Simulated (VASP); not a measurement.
# HoTe (F-43m) in VASP: further runs, part 2 of 2

VASP 6.6.1. The steps go on from the part before.

## (3) Single point, PBE+U, collinear spin, ferromagnetic start

The input, INCAR:

```
PREC = Accurate
ENCUT = 520
EDIFF = 1E-6
ISMEAR = 0
SIGMA = 0.05
LREAL = False
LASPH = True
NELM = 100
ALGO = Normal
ISIF = 2
LWAVE = False
LCHARG = False
ISPIN = 2
MAGMOM = 4 0
LORBIT = 11
NUPDOWN = 1
LMAXMIX = 6
LDAU = True
LDAUTYPE = 2
LDAUL = 3 -1
LDAUU = 3 0
LDAUJ = 0 0
LDAUPRINT = 1
GGA = PE
NBANDS = 24
```

The input, KPOINTS:

```
regular mesh
0
Gamma
  5 5 5
```

The input, POSCAR:

```
HoTe
1.0
    0.0000000000      3.3553958400      3.3553958400
    3.3553958400      0.0000000000      3.3553958400
    3.3553958400      3.3553958400      0.0000000000
Ho Te
1 1
Direct
    0.0000000000      0.0000000000      0.0000000000
    0.2500000000      0.2500000000      0.2500000000
```

Potentials or basis: VASP PAW PBE potentials, release 64 (Ho, Te).

Command:

```bash
$ cat potpaw_PBE.64/Ho/POTCAR potpaw_PBE.64/Te/POTCAR > POTCAR
$ mpirun -np 1 vasp_std > vasp.out
```

OUTCAR:

```text
PREC = Accurate
   ENCUT = 520
   EDIFF = 1E-6
   ISMEAR = 0
   LREAL = False
   LASPH = True
   NELM = 100
   ISIF = 2
   ISPIN = 2
   LORBIT = 11
   NUPDOWN = 1
   GGA = PE

 ion  position               nearest neighbor table
   1  0.000  0.000  0.000-   2 2.91   2 2.91   2 2.91   2 2.91
   2  0.250  0.250  0.250-   1 2.91   1 2.91   1 2.91   1 2.91

  LATTYP: Found a face centered cubic cell.
 ALAT       =     6.7107916800

  Lattice vectors:

 A1 = (   0.0000000000,   3.3553958400,   3.3553958400)
 A2 = (   3.3553958400,   0.0000000000,   3.3553958400)
 A3 = (   3.3553958400,   3.3553958400,   0.0000000000)

Analysis of symmetry for initial positions (statically):
=====================================================================
 Subroutine PRICEL returns:
 Original cell was already a primitive cell.

 Routine SETGRP: Setting up the symmetry group for a
 face centered cubic supercell.

 Subroutine GETGRP returns: Found 24 space group operations
 (whereof 24 operations were pure point group operations)
 out of a pool of 48 trial point group operations.

The static configuration has the point symmetry T_d .

Analysis of symmetry for dynamics (positions and initial velocities):
=====================================================================
 Subroutine PRICEL returns:
 Original cell was already a primitive cell.

 Routine SETGRP: Setting up the symmetry group for a
 face centered cubic supercell.

 Subroutine GETGRP returns: Found 24 space group operations
 (whereof 24 operations were pure point group operations)
 out of a pool of 48 trial point group operations.

The dynamic configuration has the point symmetry T_d .

Analysis of structural, dynamic, and magnetic symmetry:
=====================================================================
 Subroutine PRICEL returns:
 Original cell was already a primitive cell.

 Routine SETGRP: Setting up the symmetry group for a
 face centered cubic supercell.

 Subroutine GETGRP returns: Found 24 space group operations
 (whereof 24 operations were pure point group operations)
 out of a pool of 48 trial point group operations.

The overall configuration has the point symmetry T_d .
[... 154 lines left out ...]
  o =  0.1891  v =  0.0000  0.0000  0.0000  0.0000  0.0000  0.0000  0.0000  0.7898 -0.0000  0.6118 -0.0001 -0.0265 -0.0000  0.0342      0.0000  0.0000  0.0000  0.0000  0.0000  0.0000  0.0000  0.0000  0.0000  0.0000  0.0000  0.0000  0.0000  0.0000
  o =  0.1891  v =  0.0000  0.0000  0.0000  0.0000  0.0000  0.0000  0.0000  0.0001  0.0000  0.0001  1.0000  0.0002 -0.0000 -0.0003      0.0000  0.0000  0.0000  0.0000  0.0000  0.0000  0.0000  0.0000  0.0000  0.0000  0.0000  0.0000  0.0000  0.0000
  o =  0.9813  v =  0.0000  0.0000  0.0000  0.0000  0.0000  0.0000  0.0000  0.0000  1.0000  0.0000  0.0000 -0.0000 -0.0000 -0.0000      0.0000  0.0000  0.0000  0.0000  0.0000  0.0000  0.0000  0.0000  0.0000  0.0000  0.0000  0.0000  0.0000  0.0000
  o =  0.9840  v =  0.0000  0.0000  0.0000  0.0000  0.0000  0.0000  0.0000 -0.6124 -0.0000  0.7906 -0.0000  0.0000 -0.0000 -0.0000      0.0000  0.0000  0.0000  0.0000  0.0000  0.0000  0.0000  0.0000  0.0000  0.0000  0.0000  0.0000  0.0000  0.0000
  o =  0.9840  v =  0.0000  0.0000  0.0000  0.0000  0.0000  0.0000  0.0000  0.0000  0.0000  0.0000  0.0000  0.7906 -0.0001  0.6124      0.0000  0.0000  0.0000  0.0000  0.0000  0.0000  0.0000  0.0000  0.0000  0.0000  0.0000  0.0000  0.0000  0.0000
  o =  0.9840  v =  0.0000  0.0000  0.0000  0.0000  0.0000  0.0000  0.0000  0.0000 -0.0000 -0.0000 -0.0000 -0.0001 -1.0000 -0.0001      0.0000  0.0000  0.0000  0.0000  0.0000  0.0000  0.0000  0.0000  0.0000  0.0000  0.0000  0.0000  0.0000  0.0000
  o =  0.9869  v =  0.0000  0.0000 -0.0000 -0.0000  0.7906  0.0021  0.6124  0.0000  0.0000  0.0000  0.0000  0.0000  0.0000  0.0000      0.0000  0.0000  0.0000  0.0000  0.0000  0.0000  0.0000  0.0000  0.0000  0.0000  0.0000  0.0000  0.0000  0.0000
  o =  0.9869  v = -0.6124  0.0000  0.7906 -0.0000  0.0000 -0.0000  0.0000  0.0000  0.0000  0.0000  0.0000  0.0000  0.0000  0.0000      0.0000  0.0000  0.0000  0.0000  0.0000  0.0000  0.0000  0.0000  0.0000  0.0000  0.0000  0.0000  0.0000  0.0000
  o =  0.9869  v =  0.0000 -0.0000 -0.0000 -0.0000  0.0016 -1.0000  0.0013  0.0000  0.0000  0.0000  0.0000  0.0000  0.0000  0.0000      0.0000  0.0000  0.0000  0.0000  0.0000  0.0000  0.0000  0.0000  0.0000  0.0000  0.0000  0.0000  0.0000  0.0000
  o =  0.9885  v = -0.7906 -0.0000 -0.6124  0.0000 -0.0000  0.0000 -0.0000  0.0000  0.0000  0.0000  0.0000  0.0000  0.0000  0.0000      0.0000  0.0000  0.0000  0.0000  0.0000  0.0000  0.0000  0.0000  0.0000  0.0000  0.0000  0.0000  0.0000  0.0000
  o =  0.9885  v =  0.0000  0.0000  0.0000  0.0011 -0.6124  0.0000  0.7906  0.0000  0.0000  0.0000  0.0000  0.0000  0.0000  0.0000      0.0000  0.0000  0.0000  0.0000  0.0000  0.0000  0.0000  0.0000  0.0000  0.0000  0.0000  0.0000  0.0000  0.0000
  o =  0.9885  v =  0.0000  0.0000  0.0000  1.0000  0.0007 -0.0000 -0.0008  0.0000  0.0000  0.0000  0.0000  0.0000  0.0000  0.0000      0.0000  0.0000  0.0000  0.0000  0.0000  0.0000  0.0000  0.0000  0.0000  0.0000  0.0000  0.0000  0.0000  0.0000

 number of electron      26.9999994 magnetization       0.9999818

 Free energy of the ion-electron system (eV)
  ---------------------------------------------------
  ext. energy  EPLUGINS =         0.00000000
  ---------------------------------------------------
  free energy    TOTEN  =        -8.97724443 eV

  energy without entropy =       -8.96052769  energy(sigma->0) =       -8.96888606

 E-fermi :   4.3421     XC(G=0):  -8.5994

 val. band max:        4.3318184523   @ k =   0.2000   0.2000   0.0000
 cond. band min:       3.9661351544   @ k =   0.0000   0.0000   0.0000
 fundamental gap:     -0.3656832980
 Fermi energy:         1.4090944971

 spin component 1

 k-point     1 :       0.0000    0.0000    0.0000
  band No.  band energies     occupation
      1     -44.1958      1.00000
      2     -19.4157      1.00000
      3     -19.4157      1.00000
      4     -19.4157      1.00000
      5      -8.2643      1.00000
      6      -0.0366      1.00000
[... 259 lines left out ...]
     23      10.9415      0.00000
     24      12.0264      0.00000
 Fermi energy:         4.3421302525

 spin component 2

 k-point     1 :       0.0000    0.0000    0.0000
  band No.  band energies     occupation
      1     -43.6160      1.00000
      2     -19.0553      1.00000
      3     -19.0553      1.00000
      4     -19.0553      1.00000
      5      -8.3015      1.00000
      6       0.5006      1.00000
[... 259 lines left out ...]
     23      10.7740      0.00000
     24      11.9146      0.00000

------------------------ aborting loop because EDIFF is reached ----------------------------------------

  FORCE on cell =-STRESS in cart. coord.  units (eV):
  Direction    XX          YY          ZZ          XY          YZ          ZX
  --------------------------------------------------------------------------------------
  -------------------------------------------------------------------------------------
  Total        2.8277931      2.8277931      2.8277931     -0.0000000     -0.0000000     -0.0000000
  in kB       59.9648757     59.9648757     59.9648757     -0.0000000     -0.0000000     -0.0000000
  external PRESSURE =      59.9648757 kB  Pullay stress =       0.0000000 kB

 VOLUME and BASIS-vectors are now :
 -----------------------------------------------------------------------------
  energy-cutoff  :      520.00
  volume of cell :       75.55
      direct lattice vectors                 reciprocal lattice vectors
     0.000000000  3.355395840  3.355395840    -0.149013715  0.149013715  0.149013715
     3.355395840  0.000000000  3.355395840     0.149013715 -0.149013715  0.149013715
     3.355395840  3.355395840  0.000000000     0.149013715  0.149013715 -0.149013715

 POSITION                                       TOTAL-FORCE (eV/Angst)
 -----------------------------------------------------------------------------------
      0.00000      0.00000      0.00000        -0.000000      0.000000     -0.000000
      1.67770      1.67770      1.67770         0.000000     -0.000000      0.000000
 -----------------------------------------------------------------------------------
    total drift:                               -0.000000     -0.000000     -0.000000

  FREE ENERGIE OF THE ION-ELECTRON SYSTEM (eV)
  ---------------------------------------------------
  free  energy   TOTEN  =        -8.9772444318 eV

  energy  without entropy=       -8.9605276928  energy(sigma->0) =       -8.96888606

 total charge

# of ion       s       p       d       f       tot
--------------------------------------------------
    1        2.064   5.745   0.393  10.424  18.626
    2        1.342   2.218   0.021   0.000   3.581
--------------------------------------------------
tot          3.406   7.963   0.414  10.424  22.208

 magnetization (x)

# of ion       s       p       d       f       tot
--------------------------------------------------
    1       -0.002  -0.018  -0.080   1.430   1.331
    2        0.000   0.014  -0.013   0.000   0.001
--------------------------------------------------
tot         -0.001  -0.004  -0.094   1.430   1.332
```

stdout:

```text
POSCAR found type information on POSCAR HoTe
 POSCAR found :  2 types and       2 ions
 scaLAPACK will be used
 LDA part: xc-table for (Slater+PW92), standard interpolation
 POSCAR, INCAR and KPOINTS ok, starting setup
 FFT: planning ... GRIDC
 FFT: planning ... GRID_SOFT
 FFT: planning ... GRID
 WAVECAR not read
 entering main loop
```

Run time: 1.9 min. Hardware: 1 thread of Intel Xeon 6975P-C (Granite Rapids), shared host; peak memory 0.26 GiB.

What came out:

* Free energy: -8.9772 eV
* Pressure: 6.0 GPa
* Net moment: 1.00 μB per cell
* Site moments: Ho +1.33; Te +0.00 μB
* Valence electrons inside the program's atomic spheres: Ho 18.63; Te 3.58

Eigenvalues of the final occupation matrices:
| site | spin | trace | eigenvalues |
| --- | --- | --- | --- |
| site 1 f | 1 | 5.93 | 0.01 0.99 0.99 0.99 0.99 0.99 0.99 |
| site 1 f | 2 | 4.50 | 0.19 0.19 0.19 0.98 0.98 0.98 0.98 |

Caveat: the magnetic or orbital state may not be the lowest; the moment is held away from its start; spin-orbit coupling is left out, which moves the levels of the heavy elements; the total moment is fixed, so each spin has its own Fermi level.
